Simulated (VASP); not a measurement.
OSZICAR of a VASP run on CsGeI3 (space group R3m):

**OSZICAR**
```
...
DAV:   6    -0.141402467136E+02   -0.46746E-05   -0.24882E-05   918   0.319E-02    0.162E-02
DAV:   7    -0.141402482595E+02   -0.15459E-05   -0.56024E-06   622   0.196E-02    0.392E-03
DAV:   8    -0.141402486426E+02   -0.38304E-06   -0.64411E-07   430   0.606E-03
   5 F= -.14140249E+02 E0= -.14140249E+02  d E =-.308837E-01
       N       E                     dE             d eps       ncg     rms          rms(c)
DAV:   1    -0.140580625107E+02    0.82186E-01   -0.64597E+01   918   0.573E+01    0.245E+00
DAV:   2    -0.141288770808E+02   -0.70815E-01   -0.14027E+00   820   0.862E+00    0.812E-01
DAV:   3    -0.141085245931E+02    0.20352E-01   -0.63156E-02   978   0.181E+00    0.400E-01
DAV:   4    -0.141026242624E+02    0.59003E-02   -0.15177E-02  1104   0.746E-01    0.168E-01
DAV:   5    -0.141025659887E+02    0.58274E-04   -0.10049E-03   778   0.238E-01    0.929E-02
DAV:   6    -0.141025839314E+02   -0.17943E-04   -0.10393E-04   974   0.658E-02    0.344E-02
DAV:   7    -0.141025934947E+02   -0.95633E-05   -0.28293E-05   740   0.420E-02    0.906E-03
DAV:   8    -0.141025950043E+02   -0.15096E-05   -0.40857E-06   694   0.144E-02    0.399E-03
DAV:   9    -0.141025954583E+02   -0.45407E-06   -0.56219E-07   428   0.526E-03
   6 F= -.14102595E+02 E0= -.14102595E+02  d E =0.676952E-02
       N       E                     dE             d eps       ncg     rms          rms(c)
DAV:   1    -0.140884790730E+02    0.14116E-01   -0.39107E+01   798   0.378E+01    0.187E+00
DAV:   2    -0.141553595606E+02   -0.66880E-01   -0.11975E+00   836   0.608E+00    0.688E-01
DAV:   3    -0.141451783197E+02    0.10181E-01   -0.68589E-02   956   0.171E+00    0.339E-01
DAV:   4    -0.141427166701E+02    0.24616E-02   -0.69685E-03   918   0.480E-01    0.173E-01
DAV:   5    -0.141426610215E+02    0.55649E-04   -0.69495E-04   880   0.206E-01    0.917E-02
DAV:   6    -0.141426813501E+02   -0.20329E-04   -0.83999E-05   876   0.660E-02    0.220E-02
DAV:   7    -0.141426865616E+02   -0.52115E-05   -0.11075E-05   776   0.225E-02    0.758E-03
DAV:   8    -0.141426869871E+02   -0.42549E-06   -0.15426E-06   480   0.783E-03
   7 F= -.14142687E+02 E0= -.14142687E+02  d E =-.333220E-01
       N       E                     dE             d eps       ncg     rms          rms(c)
DAV:   1    -0.141427174007E+02   -0.30839E-04   -0.88026E-02   808   0.165E+00    0.881E-02
DAV:   2    -0.141428263694E+02   -0.10897E-03   -0.21174E-03   902   0.300E-01    0.336E-02
DAV:   3    -0.141427911207E+02    0.35249E-04   -0.83758E-05   898   0.731E-02    0.150E-02
DAV:   4    -0.141427842614E+02    0.68593E-05   -0.19426E-05  1008   0.272E-02    0.744E-03
DAV:   5    -0.141427837386E+02    0.52275E-06   -0.15883E-06   492   0.902E-03
   8 F= -.14142784E+02 E0= -.14142784E+02  d E =-.334188E-01
       N       E                     dE             d eps       ncg     rms          rms(c)
DAV:   1    -0.141456845588E+02   -0.29003E-02   -0.97309E-02   868   0.210E+00    0.260E-01
DAV:   2    -0.141440867964E+02    0.15978E-02   -0.26691E-03   914   0.493E-01    0.143E-01
DAV:   3    -0.141434041458E+02    0.68265E-03   -0.16213E-03   928   0.317E-01    0.482E-02
DAV:   4    -0.141433937329E+02    0.10413E-04   -0.96434E-05   796   0.714E-02    0.349E-02
DAV:   5    -0.141433873076E+02    0.64253E-05   -0.15130E-05   972   0.288E-02    0.998E-03
DAV:   6    -0.141433873623E+02   -0.54639E-07   -0.38213E-06   686   0.201E-02
   9 F= -.14143387E+02 E0= -.14143387E+02  d E =-.603624E-03
       N       E                     dE             d eps       ncg     rms          rms(c)
DAV:   1    -0.141650428848E+02   -0.21656E-01   -0.87546E-01   858   0.637E+00    0.773E-01
DAV:   2    -0.141507398779E+02    0.14303E-01   -0.24086E-02   918   0.145E+00    0.427E-01
DAV:   3    -0.141445979898E+02    0.61419E-02   -0.14504E-02   930   0.892E-01    0.143E-01
DAV:   4    -0.141445195318E+02    0.78458E-04   -0.80941E-04   800   0.216E-01    0.105E-01
DAV:   5    -0.141444758141E+02    0.43718E-04   -0.13806E-04   998   0.842E-02    0.315E-02
DAV:   6    -0.141444775911E+02   -0.17770E-05   -0.34756E-05   788   0.605E-02    0.828E-03
DAV:   7    -0.141444787507E+02   -0.11596E-05   -0.15605E-06   496   0.920E-03    0.441E-03
DAV:   8    -0.141444793697E+02   -0.61896E-06   -0.99943E-07   420   0.726E-03
  10 F= -.14144479E+02 E0= -.14144479E+02  d E =-.169563E-02
       N       E                     dE             d eps       ncg     rms          rms(c)
DAV:   1    -0.142251152021E+02   -0.80636E-01   -0.34882E+00   852   0.129E+01    0.152E+00
DAV:   2    -0.141689713696E+02    0.56144E-01   -0.95318E-02   908   0.289E+00    0.844E-01
DAV:   3    -0.141446486797E+02    0.24323E-01   -0.57523E-02   926   0.174E+00    0.282E-01
DAV:   4    -0.141443672542E+02    0.28143E-03   -0.31369E-03   792   0.432E-01    0.210E-01
DAV:   5    -0.141442084842E+02    0.15877E-03   -0.55010E-04   994   0.162E-01    0.651E-02
DAV:   6    -0.141442166472E+02   -0.81629E-05   -0.14270E-04   780   0.123E-01    0.171E-02
DAV:   7    -0.141442215032E+02   -0.48560E-05   -0.79290E-06   942   0.200E-02    0.101E-02
DAV:   8    -0.141442242178E+02   -0.27146E-05   -0.33628E-06   608   0.108E-02    0.216E-03
DAV:   9    -0.141442244349E+02   -0.21708E-06   -0.48494E-07   434   0.920E-03
  11 F= -.14144224E+02 E0= -.14144224E+02  d E =-.144070E-02
       N       E                     dE             d eps       ncg     rms          rms(c)
DAV:   1    -0.141682191911E+02   -0.23995E-01   -0.99381E-01   852   0.653E+00    0.831E-01
DAV:   2    -0.141518158414E+02    0.16403E-01   -0.27713E-02   908   0.148E+00    0.457E-01
DAV:   3    -0.141448579036E+02    0.69579E-02   -0.16314E-02   928   0.950E-01    0.153E-01
DAV:   4    -0.141447782940E+02    0.79610E-04   -0.97220E-04   792   0.239E-01    0.110E-01
DAV:   5    -0.141447412280E+02    0.37066E-04   -0.17393E-04  1016   0.941E-02    0.303E-02
DAV:   6    -0.141447467187E+02   -0.54907E-05   -0.33709E-05   780   0.562E-02    0.859E-03
DAV:   7    -0.141447480826E+02   -0.13639E-05   -0.17677E-06   538   0.934E-03    0.426E-03
DAV:   8    -0.141447488262E+02   -0.74355E-06   -0.94549E-07   414   0.725E-03
  12 F= -.14144749E+02 E0= -.14144749E+02  d E =-.196509E-02
       N       E                     dE             d eps       ncg     rms          rms(c)
DAV:   1    -0.141480499755E+02   -0.33019E-02   -0.11171E-01   764   0.234E+00    0.312E-01
DAV:   2    -0.141460290650E+02    0.20209E-02   -0.46605E-03   916   0.679E-01    0.169E-01
DAV:   3    -0.141451180998E+02    0.91097E-03   -0.17949E-03   934   0.313E-01    0.581E-02
DAV:   4    -0.141451020847E+02    0.16015E-04   -0.11636E-04   842   0.710E-02    0.424E-02
DAV:   5    -0.141450981001E+02    0.39846E-05   -0.20389E-05   982   0.295E-02    0.132E-02
DAV:   6    -0.141450989016E+02   -0.80154E-06   -0.37493E-06   722   0.185E-02
  13 F= -.14145099E+02 E0= -.14145099E+02  d E =-.350075E-03
       N       E                     dE             d eps       ncg     rms          rms(c)
DAV:   1    -0.141480789519E+02   -0.29809E-02   -0.10741E-01   764   0.230E+00    0.306E-01
DAV:   2    -0.141461327672E+02    0.19462E-02   -0.44888E-03   916   0.667E-01    0.166E-01
DAV:   3    -0.141452564343E+02    0.87633E-03   -0.17303E-03   934   0.308E-01    0.570E-02
DAV:   4    -0.141452412753E+02    0.15159E-04   -0.11200E-04   842   0.696E-02    0.417E-02
DAV:   5    -0.141452376172E+02    0.36581E-05   -0.19678E-05   974   0.291E-02    0.129E-02
DAV:   6    -0.141452384406E+02   -0.82337E-06   -0.36765E-06   722   0.183E-02
  14 F= -.14145238E+02 E0= -.14145238E+02  d E =-.489614E-03
       N       E                     dE             d eps       ncg     rms          rms(c)
DAV:   1    -0.141456763419E+02   -0.43872E-03   -0.35228E-02   676   0.934E-01    0.112E-01
DAV:   2    -0.141456164226E+02    0.59919E-04   -0.14807E-03   772   0.264E-01    0.590E-02
DAV:   3    -0.141455238939E+02    0.92529E-04   -0.11068E-04   968   0.771E-02    0.263E-02
DAV:   4    -0.141455086486E+02    0.15245E-04   -0.41340E-05  1048   0.418E-02    0.671E-03
DAV:   5    -0.141455088633E+02   -0.21465E-06   -0.37287E-06   692   0.125E-02
  15 F= -.14145509E+02 E0= -.14145509E+02  d E =-.270423E-03
       N       E                     dE             d eps       ncg     rms          rms(c)
DAV:   1    -0.141464571566E+02   -0.94851E-03   -0.15229E-01   676   0.194E+00    0.232E-01
DAV:   2    -0.141462021484E+02    0.25501E-03   -0.64221E-03   772   0.528E-01    0.123E-01
DAV:   3    -0.141458047267E+02    0.39742E-03   -0.47275E-04   960   0.151E-01    0.548E-02
DAV:   4    -0.141457382442E+02    0.66482E-04   -0.16178E-04  1072   0.852E-02    0.138E-02
DAV:   5    -0.141457394398E+02   -0.11955E-05   -0.17116E-05   804   0.273E-02    0.993E-03
DAV:   6    -0.141457400522E+02   -0.61239E-06   -0.14159E-06   486   0.940E-03
  16 F= -.14145740E+02 E0= -.14145740E+02  d E =-.501612E-03
       N       E                     dE             d eps       ncg     rms          rms(c)
DAV:   1    -0.141465261662E+02   -0.78673E-03   -0.45190E-02   812   0.145E+00    0.149E-01
DAV:   2    -0.141460797619E+02    0.44640E-03   -0.19343E-03   820   0.349E-01    0.760E-02
DAV:   3    -0.141458890861E+02    0.19068E-03   -0.43861E-04   860   0.156E-01    0.300E-02
DAV:   4    -0.141458822599E+02    0.68263E-05   -0.20958E-05   864   0.330E-02    0.233E-02
DAV:   5    -0.141458808620E+02    0.13978E-05   -0.47827E-06   830   0.142E-02    0.587E-03
DAV:   6    -0.141458810609E+02   -0.19886E-06   -0.61785E-07   394   0.755E-03
  17 F= -.14145881E+02 E0= -.14145881E+02  d E =-.141009E-03
```

Problem. Which electronic solver shows in the log?

Solution. It is blocked Davidson (ALGO = Normal, or the opening steps of other solvers). The INCAR had ALGO = Normal.

Problem. Can the final energy be trusted as converged?

Solution. Self-consistency was reached. It stopped with EDIFF = 1E-6, NELM = 100, NSW = 60 and EDIFFG = -0.02 after 17 ionic steps (PBE GGA, plane waves, VASP's PBE PAW potentials (set 64)). Energy and stress use the plane-wave basis of the starting cell.

The structure comes from a measured CsGeI3 entry (R3m) of the Crystallography Open Database, whose conditions weren't checked. This run relaxes it. Symmetry was kept, so distortions that lower it aren't found. The start is the result of an earlier pass.
